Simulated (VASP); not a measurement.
Level of theory: PBE GGA, VASP's PBE PAW potentials (set 64) (plane waves; VASP).

Input for VASP

**POSCAR**
```
CeO2
3.8734820
  0.0000000000   0.6974347628   0.7166482250
  0.7063012039   0.0000000000   0.7166482250
  0.7063012039   0.6974347628   0.0000000000
Ce O
1 2
direct
  0.0000000000   0.0000000000   0.0000000000
  0.2500000000   0.2500000000   0.2500000000
  0.7462460000   0.7537540000   0.7537540000
```

File KPOINTS:
```
kpoints
0
Gamma
6 6 6
```

### INCAR
```
# general
SYSTEM  = CeO2
PREC    = Accurate
ENCUT   = 520
LREAL   = F
LASPH   = T

# electronic loop
EDIFF   = 1E-6
NELM    = 100
ALGO    = Normal
LMAXMIX = 6

# smearing
ISMEAR  = 0
SIGMA   = 0.05

# functional
GGA     = PE

# ions
ISIF    = 2

# output
LWAVE   = F
LCHARG  = F
```

POTCAR, in this order: Ce O (PBE.64 set). Program: vasp_std.

Output

### OUTCAR
```
 ion  position               nearest neighbor table
   1  0.000  0.000  0.000-   3 2.36   3 2.36   2 2.37   2 2.37   2 2.37   2 2.37   3 2.38   3 2.38
  LATTYP: Found a face centered orthorhombic cell.
 ALAT       =     5.4030020000
 B/A-ratio  =     1.0127129326
 C/A-ratio  =     1.0275487590
 Subroutine PRICEL returns:
 Original cell was already a primitive cell.
 Subroutine GETGRP returns: Found  2 space group operations
The static configuration has the point symmetry C_2 .
The dynamic configuration has the point symmetry C_2 .
 Subroutine INISYM returns: Found  2 space group operations
 Subroutine IBZKPT returns following result:
 Found     68 irreducible k-points:

 Following reciprocal coordinates:
            Coordinates               Weight
  0.000000  0.000000  0.000000      1.000000
  0.166667 -0.000000 -0.000000      4.000000
  0.000000  0.000000  0.166667      4.000000
  0.333333 -0.000000 -0.000000      4.000000
  0.000000  0.000000  0.333333      4.000000
  0.500000  0.000000  0.000000      2.000000
  0.000000  0.000000  0.500000      2.000000
  0.166667  0.166667  0.000000      2.000000
...
```

### OSZICAR
```
       N       E                     dE             d eps       ncg     rms          rms(c)
DAV:   1     0.227083756745E+03    0.22708E+03   -0.11561E+04  2192   0.196E+03
DAV:   2     0.266208476171E+01   -0.22442E+03   -0.21684E+03  3440   0.307E+02
DAV:   3    -0.303521013644E+02   -0.33014E+02   -0.29308E+02  2736   0.145E+02
DAV:   4    -0.317604793668E+02   -0.14084E+01   -0.14082E+01  3472   0.310E+01
DAV:   5    -0.318289913680E+02   -0.68512E-01   -0.68505E-01  3544   0.623E+00    0.286E+01
DAV:   6    -0.301257211970E+02    0.17033E+01   -0.10072E+02  3296   0.591E+01    0.300E+01
DAV:   7    -0.284062330009E+02    0.17195E+01   -0.21436E+02  3360   0.133E+02    0.203E+01
DAV:   8    -0.277784466690E+02    0.62779E+00   -0.41827E+00  2640   0.218E+01    0.140E+01
DAV:   9    -0.263346298368E+02    0.14438E+01   -0.66274E+00  3320   0.213E+01    0.216E+00
DAV:  10    -0.262840236270E+02    0.50606E-01   -0.25082E-01  3792   0.450E+00    0.153E+00
DAV:  11    -0.262518823284E+02    0.32141E-01   -0.54217E-02  3320   0.224E+00    0.125E+00
DAV:  12    -0.262180159141E+02    0.33866E-01   -0.14313E-01  3192   0.352E+00    0.587E-01
DAV:  13    -0.262210613532E+02   -0.30454E-02   -0.10563E-01  3480   0.291E+00    0.808E-01
DAV:  14    -0.262174365550E+02    0.36248E-02   -0.61112E-02  3416   0.226E+00    0.234E-01
DAV:  15    -0.262172431882E+02    0.19337E-03   -0.58639E-03  3288   0.727E-01    0.849E-02
DAV:  16    -0.262171986924E+02    0.44496E-04   -0.14613E-03  3120   0.383E-01    0.617E-02
DAV:  17    -0.262171795803E+02    0.19112E-04   -0.43548E-04  3456   0.192E-01    0.189E-02
DAV:  18    -0.262171819786E+02   -0.23983E-05   -0.93472E-06  3288   0.225E-02    0.197E-02
DAV:  19    -0.262171778140E+02    0.41645E-05   -0.15550E-05  2864   0.352E-02    0.641E-03
DAV:  20    -0.262171764034E+02    0.14106E-05   -0.73424E-06  2512   0.254E-02    0.202E-03
DAV:  21    -0.262171763116E+02    0.91772E-07   -0.44049E-07  1504   0.722E-03
   1 F= -.26217176E+02 E0= -.26217176E+02  d E =-.635186E-15
```

**OUTCAR**
```
------------------------ aborting loop because EDIFF is reached ----------------------------------------
  FORCE on cell =-STRESS in cart. coord.  units (eV):
  Direction    XX          YY          ZZ          XY          YZ          ZX
  --------------------------------------------------------------------------------------
  Total       -0.2256116      0.5203593     -1.1115604      0.0000000      0.0161460      0.0000000
  in kB       -8.8092280     20.3179412    -43.4019723      0.0000000      0.6304352      0.0000000
  external PRESSURE =     -10.6310864 kB  Pullay stress =       0.0000000 kB
  volume of cell :       41.03
      direct lattice vectors                 reciprocal lattice vectors
     0.000000000  2.701501000  2.775924000    -0.182758892  0.185082293  0.180120205
     2.735845000  0.000000000  2.775924000     0.182758892 -0.185082293  0.180120205
     2.735845000  2.701501000  0.000000000     0.182758892  0.185082293 -0.180120205
 POSITION                                       TOTAL-FORCE (eV/Angst)
 -----------------------------------------------------------------------------------
      0.00000      0.00000      0.00000         0.061818      0.000000     -0.000000
      1.36792      1.35075      1.38796         0.072339      0.000000     -0.000000
      4.12431      4.05225      4.16389        -0.134157      0.000000      0.000000
 -----------------------------------------------------------------------------------
    total drift:                                0.000292     -0.000000     -0.000000
  FREE ENERGIE OF THE ION-ELECTRON SYSTEM (eV)
  ---------------------------------------------------
  free  energy   TOTEN  =       -26.2171763116 eV

  energy  without entropy=      -26.2171763116  energy(sigma->0) =      -26.21717631
```
(Selected blocks of OUTCAR.)

The compound is CeO2 in the fluorite structure. The cell was not relaxed at this level, atoms are displaced from their ideal sites. The run is not spin-polarised, so no magnetic state was tried.
